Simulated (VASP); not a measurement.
OSZICAR of a VASP run on MnAs (NiAs type):

**OSZICAR**
```
       N       E                     dE             d eps       ncg     rms          rms(c)
DAV:   1     0.359739527828E+03    0.35974E+03   -0.19363E+04  6352   0.168E+03
DAV:   2    -0.132697523869E+02   -0.37301E+03   -0.36252E+03  6272   0.476E+02
DAV:   3    -0.333296405269E+02   -0.20060E+02   -0.19590E+02  7416   0.119E+02
DAV:   4    -0.336918855902E+02   -0.36225E+00   -0.36183E+00  6536   0.158E+01
DAV:   5    -0.336969240058E+02   -0.50384E-02   -0.50383E-02  7320   0.203E+00    0.239E+01
DAV:   6    -0.339521364289E+02   -0.25521E+00   -0.35118E+01  6608   0.650E+01    0.151E+01
DAV:   7    -0.314918170603E+02    0.24603E+01   -0.15355E+01  6336   0.451E+01    0.726E+00
DAV:   8    -0.313587346786E+02    0.13308E+00   -0.81989E-01  6272   0.738E+00    0.198E+00
DAV:   9    -0.313506601353E+02    0.80745E-02   -0.43360E-02  7016   0.198E+00    0.550E-01
DAV:  10    -0.313502720388E+02    0.38810E-03   -0.24625E-03  6288   0.372E-01    0.271E-01
DAV:  11    -0.313501101975E+02    0.16184E-03   -0.69409E-04  6816   0.236E-01    0.891E-02
DAV:  12    -0.313501341398E+02   -0.23942E-04   -0.41130E-05  6608   0.678E-02    0.359E-02
DAV:  13    -0.313501381220E+02   -0.39823E-05   -0.10669E-05  6704   0.330E-02    0.143E-02
DAV:  14    -0.313501397233E+02   -0.16013E-05   -0.26707E-06  5096   0.151E-02    0.991E-03
DAV:  15    -0.313501404469E+02   -0.72364E-06   -0.33659E-06  5384   0.134E-02
   1 F= -.22235651E+02 E0= -.22235552E+02  d E =-.222357E+02  mag=     1.5504
       N       E                     dE             d eps       ncg     rms          rms(c)
DAV:   1    -0.386462291581E+02   -0.72961E+01   -0.12397E+02  6616   0.141E+02    0.328E+01
DAV:   2    -0.355232653891E+02    0.31230E+01   -0.95780E+01  6536   0.112E+02    0.222E+01
DAV:   3    -0.304863665185E+02    0.50369E+01   -0.31777E+01  6328   0.650E+01    0.603E+00
DAV:   4    -0.302017105151E+02    0.28466E+00   -0.20790E+00  6600   0.118E+01    0.255E+00
DAV:   5    -0.301568552495E+02    0.44855E-01   -0.91280E-02  7120   0.294E+00    0.134E+00
DAV:   6    -0.301518030214E+02    0.50522E-02   -0.19790E-02  6976   0.114E+00    0.567E-01
DAV:   7    -0.301534751343E+02   -0.16721E-02   -0.32172E-03  6968   0.425E-01    0.299E-01
DAV:   8    -0.301542351003E+02   -0.75997E-03   -0.15518E-03  6816   0.331E-01    0.146E-01
DAV:   9    -0.301545234968E+02   -0.28840E-03   -0.85569E-04  7288   0.244E-01    0.478E-02
DAV:  10    -0.301545295368E+02   -0.60401E-05   -0.54594E-05  6480   0.569E-02    0.322E-02
DAV:  11    -0.301545395043E+02   -0.99674E-05   -0.58233E-05  6912   0.564E-02    0.244E-02
DAV:  12    -0.301545401270E+02   -0.62270E-06   -0.39213E-06  5544   0.174E-02
   2 F= -.22019091E+02 E0= -.22019756E+02  d E =0.216560E+00  mag=     0.0004
       N       E                     dE             d eps       ncg     rms          rms(c)
DAV:   1    -0.357285405785E+02   -0.55740E+01   -0.59923E+01  6336   0.107E+02    0.218E+01
DAV:   2    -0.373483500894E+02   -0.16198E+01   -0.94229E+01  6480   0.100E+02    0.209E+01
DAV:   3    -0.311875103070E+02    0.61608E+01   -0.20993E+01  6352   0.489E+01    0.349E+00
DAV:   4    -0.311244003992E+02    0.63110E-01   -0.62557E-01  6480   0.569E+00    0.259E+00
DAV:   5    -0.310736755329E+02    0.50725E-01   -0.13453E-01  6816   0.276E+00    0.441E-01
DAV:   6    -0.310729170691E+02    0.75846E-03   -0.28400E-03  6672   0.474E-01    0.310E-01
DAV:   7    -0.310727543833E+02    0.16269E-03   -0.46362E-04  6752   0.201E-01    0.555E-02
DAV:   8    -0.310727177075E+02    0.36676E-04   -0.12160E-04  6784   0.123E-01    0.141E-02
DAV:   9    -0.310727174303E+02    0.27720E-06   -0.10142E-05  6232   0.309E-02    0.802E-03
DAV:  10    -0.310727169261E+02    0.50424E-06   -0.72749E-07  3096   0.792E-03
   3 F= -.22285425E+02 E0= -.22285963E+02  d E =-.497733E-01  mag=     0.0003
       N       E                     dE             d eps       ncg     rms          rms(c)
DAV:   1    -0.310508848596E+02    0.21833E-01   -0.14542E-01  6368   0.503E+00    0.108E+00
DAV:   2    -0.310515511946E+02   -0.66634E-03   -0.14746E-01  6464   0.445E+00    0.957E-01
DAV:   3    -0.310403295675E+02    0.11222E-01   -0.41811E-02  6464   0.243E+00    0.142E-01
DAV:   4    -0.310401107444E+02    0.21882E-03   -0.21596E-03  6240   0.255E-01    0.493E-02
DAV:   5    -0.310400726780E+02    0.38066E-04   -0.57692E-05  6640   0.618E-02    0.328E-02
DAV:   6    -0.310400661751E+02    0.65029E-05   -0.11819E-05  6256   0.183E-02    0.137E-02
DAV:   7    -0.310400640053E+02    0.21699E-05   -0.65265E-06  6728   0.149E-02    0.438E-03
DAV:   8    -0.310400640157E+02   -0.10406E-07   -0.49193E-07  3072   0.584E-03
   4 F= -.22286229E+02 E0= -.22286775E+02  d E =-.505777E-01  mag=     0.0003
       N       E                     dE             d eps       ncg     rms          rms(c)
DAV:   1    -0.310334325448E+02    0.66315E-02   -0.65980E-03  6384   0.107E+00    0.231E-01
DAV:   2    -0.310334652886E+02   -0.32744E-04   -0.66908E-03  6496   0.950E-01    0.203E-01
DAV:   3    -0.310329546324E+02    0.51066E-03   -0.18793E-03  6512   0.516E-01    0.307E-02
DAV:   4    -0.310329442505E+02    0.10382E-04   -0.97563E-05  6240   0.525E-02    0.114E-02
DAV:   5    -0.310329422393E+02    0.20111E-05   -0.35430E-06  6496   0.163E-02    0.673E-03
DAV:   6    -0.310329419420E+02    0.29732E-06   -0.61606E-07  3072   0.458E-03
   5 F= -.22286221E+02 E0= -.22286769E+02  d E =-.505699E-01  mag=     0.0003
       N       E                     dE             d eps       ncg     rms          rms(c)
DAV:   1    -0.310502694055E+02   -0.17327E-01   -0.77537E-01  6160   0.779E+00    0.155E+00
DAV:   2    -0.310278428698E+02    0.22427E-01   -0.13181E-01  6816   0.426E+00    0.986E-01
DAV:   3    -0.310187151043E+02    0.91278E-02   -0.52152E-02  6560   0.268E+00    0.433E-01
DAV:   4    -0.310161174732E+02    0.25976E-02   -0.72658E-03  6624   0.831E-01    0.655E-02
DAV:   5    -0.310159862833E+02    0.13119E-03   -0.46053E-04  6336   0.191E-01    0.389E-02
DAV:   6    -0.310159680336E+02    0.18250E-04   -0.40051E-05  6504   0.628E-02    0.219E-02
DAV:   7    -0.310159648522E+02    0.31813E-05   -0.87067E-06  6640   0.291E-02    0.302E-03
DAV:   8    -0.310159647893E+02    0.62943E-07   -0.35791E-07  3072   0.599E-03
   6 F= -.22291588E+02 E0= -.22292320E+02  d E =-.536639E-02  mag=     0.0001
       N       E                     dE             d eps       ncg     rms          rms(c)
DAV:   1    -0.310176410015E+02   -0.16761E-02   -0.36177E-01  6160   0.535E+00    0.108E+00
DAV:   2    -0.310069616249E+02    0.10679E-01   -0.64327E-02  6784   0.297E+00    0.680E-01
DAV:   3    -0.310025986662E+02    0.43630E-02   -0.25440E-02  6544   0.187E+00    0.295E-01
DAV:   4    -0.310014040999E+02    0.11946E-02   -0.32538E-03  6592   0.565E-01    0.476E-02
DAV:   5    -0.310013346808E+02    0.69419E-04   -0.21264E-04  6384   0.127E-01    0.263E-02
DAV:   6    -0.310013261543E+02    0.85265E-05   -0.19195E-05  6496   0.453E-02    0.149E-02
DAV:   7    -0.310013247754E+02    0.13788E-05   -0.34982E-06  5328   0.196E-02    0.219E-03
DAV:   8    -0.310013247417E+02    0.33780E-07   -0.20977E-07  3072   0.535E-03
   7 F= -.22292597E+02 E0= -.22293486E+02  d E =-.637556E-02  mag=     0.0000
       N       E                     dE             d eps       ncg     rms          rms(c)
DAV:   1    -0.311398854830E+02   -0.13856E+00   -0.86063E-01  6384   0.121E+01    0.257E+00
DAV:   2    -0.311460719537E+02   -0.61865E-02   -0.85881E-01  6416   0.107E+01    0.229E+00
DAV:   3    -0.310800962287E+02    0.65976E-01   -0.23875E-01  6416   0.577E+00    0.357E-01
DAV:   4    -0.310787593517E+02    0.13369E-02   -0.10387E-02  6208   0.531E-01    0.163E-01
DAV:   5    -0.310784649212E+02    0.29443E-03   -0.10239E-03  6880   0.356E-01    0.586E-02
DAV:   6    -0.310784651906E+02   -0.26939E-06   -0.75834E-05  6224   0.896E-02    0.251E-02
DAV:   7    -0.310784583297E+02    0.68610E-05   -0.24195E-05  7216   0.523E-02    0.365E-03
DAV:   8    -0.310784583684E+02   -0.38731E-07   -0.15664E-06  3872   0.108E-02
   8 F= -.22290835E+02 E0= -.22291752E+02  d E =0.176161E-02  mag=     0.0000
       N       E                     dE             d eps       ncg     rms          rms(c)
DAV:   1    -0.310550152518E+02    0.23443E-01   -0.42346E-01  6416   0.839E+00    0.181E+00
DAV:   2    -0.310561266162E+02   -0.11114E-02   -0.40090E-01  6432   0.734E+00    0.157E+00
DAV:   3    -0.310259277680E+02    0.30199E-01   -0.11498E-01  6432   0.404E+00    0.257E-01
DAV:   4    -0.310251547035E+02    0.77306E-03   -0.51633E-03  6224   0.433E-01    0.765E-02
DAV:   5    -0.310250957106E+02    0.58993E-04   -0.19118E-04  6912   0.144E-01    0.407E-02
DAV:   6    -0.310250909581E+02    0.47525E-05   -0.26746E-05  6288   0.477E-02    0.709E-03
DAV:   7    -0.310250904152E+02    0.54298E-06   -0.18127E-06  4512   0.130E-02
   9 F= -.22292984E+02 E0= -.22293883E+02  d E =-.387406E-03  mag=     0.0000
```

Which electronic solver shows in the log?

It is blocked Davidson (ALGO = Normal, or the opening steps of other solvers). The INCAR had ALGO = Normal.

How was spin treated?

Collinear spin (ISPIN = 2): the summary line carries one mag value, 0.00 μB in the cell.

Can the final energy be trusted as converged?

The calculation finished and met its thresholds. It stopped with EDIFF = 1E-6, NELM = 100, NSW = 40 and EDIFFG = -0.02 after 9 ionic steps (LDA (Ceperley-Alder, Perdew-Zunger), plane waves, VASP's LDA PAW potentials (set 64)). Energy and stress use the plane-wave basis of the starting cell.

The compound is MnAs in the NiAs type structure. This run relaxes it under an external pressure of 30 GPa. Symmetry was kept, so distortions that lower it aren't found.
